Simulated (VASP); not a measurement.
Consider the following.

```yaml
crystal:
  lattice:
    - [2.12000, -3.67195, 0.00000]
    - [2.12000, 3.67195, 0.00000]
    - [0.00000, 0.00000, 6.86000]
  atoms:
    - { symbol: Cd, position: [0.00000, 0.00000, 0.00000] }
    - { symbol: I, position: [0.33333, 0.66667, 0.24900] }
    - { symbol: I, position: [0.66667, 0.33333, 0.75100] }
```

These are PBE GGA, VASP's PBE PAW potentials (set 64) (plane waves; VASP) values and carry that method's errors. Numerical set-up: 650 eV cut-off, 6×6×3 Γ-centred mesh, Gaussian smearing of 0.050 eV, potentials Cd I.

Task: Give the stress tensor in GPa (positive for a compressed cell).

Result: 
```
2.06  0.00  0.00
0.00  2.06  0.00
0.00  0.00  2.06
```
The pressure is its mean diagonal, 2.06 GPa.

The compound is CdI2 in the 1T layered structure. The cell was not relaxed at this level. The run is one of a series of settings (ENCUT = 650 against the base run), some of them coarse on purpose.
